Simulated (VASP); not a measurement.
Method: LDA (Ceperley-Alder, Perdew-Zunger), VASP's LDA PAW potentials (set 64) (plane waves; VASP).

VASP ran on this input.

**INCAR**
```
SYSTEM = BaSi2
PREC = Accurate
ENCUT = 400
EDIFF = 1E-7
NELM = 100
ALGO = Normal
LREAL = Auto
LASPH = .TRUE.
ISMEAR = -5
LMAXMIX = 4
LWAVE = .FALSE.
LCHARG = .TRUE.
LORBIT = 11
NEDOS = 601
ISIF = 2
LEFG = .TRUE.
```

### POSCAR
```
BaSi2
1
    8.7583076550    -0.0000000000     0.0000000000
    0.0000000000     6.6021499986     0.0000000000
    0.0000000000     0.0000000000    11.3004234658
Ba Si
8 16
Direct
  0.8380764441   0.2500000000   0.9061080862
  0.1619235559   0.7500000000   0.0938919138
  0.6619235559   0.7500000000   0.4061080862
  0.3380764441   0.2500000000   0.5938919138
  0.0164268467   0.2500000000   0.3098011607
  0.9835731533   0.7500000000   0.6901988393
  0.4835731533   0.7500000000   0.8098011607
  0.5164268467   0.2500000000   0.1901988393
  0.8095033098   0.5695816028   0.1467661450
  0.1904966902   0.4304183972   0.8532338550
  0.6904966902   0.4304183972   0.6467661450
  0.3095033098   0.5695816028   0.3532338550
  0.3095033098   0.9304183972   0.3532338550
  0.6904966902   0.0695816028   0.6467661450
  0.1904966902   0.0695816028   0.8532338550
  0.8095033098   0.9304183972   0.1467661450
  0.3054805019   0.7500000000   0.5357211595
  0.6945194981   0.2500000000   0.4642788405
  0.1945194981   0.2500000000   0.0357211595
  0.8054805019   0.7500000000   0.9642788405
  0.0828337605   0.7500000000   0.4074716231
  0.9171662395   0.2500000000   0.5925283769
  0.4171662395   0.2500000000   0.9074716231
  0.5828337605   0.7500000000   0.0925283769
```

### KPOINTS
```
Automatic mesh
0
G
 3 4 3
0 0 0
```

POTCAR, in this order: Ba_sv Si (LDA.64 set). Program: vasp_std.

Q: What does the run give for the energy per atom (σ→0)?

A: 
| Item | Result |
|---|---|
| energy per atom (σ→0) | -5.108 eV/atom |

OSZICAR:
```
...
DAV:  10    -0.122599241335E+03    0.25657E-02   -0.18648E-02  2376   0.311E-01    0.154E-01
DAV:  11    -0.122599523518E+03   -0.28218E-03   -0.28519E-03  2528   0.124E-01    0.885E-02
DAV:  12    -0.122599464605E+03    0.58913E-04   -0.27424E-04  2400   0.429E-02    0.357E-02
DAV:  13    -0.122599466758E+03   -0.21533E-05   -0.65104E-05  2856   0.188E-02    0.594E-03
DAV:  14    -0.122599466843E+03   -0.84961E-07   -0.11000E-05  2408   0.792E-03    0.429E-03
DAV:  15    -0.122599466580E+03    0.26368E-06   -0.14433E-06  2064   0.326E-03    0.359E-03
DAV:  16    -0.122599466515E+03    0.64377E-07   -0.32900E-07  1800   0.136E-03
   1 F= -.12259947E+03 E0= -.12259947E+03  d E =0.000000E+00
```

The structure comes from a computed database's BaSi2 entry (Pnma); how it stands against other phases isn't given here. It was relaxed first, which changed the volume by -8 %.
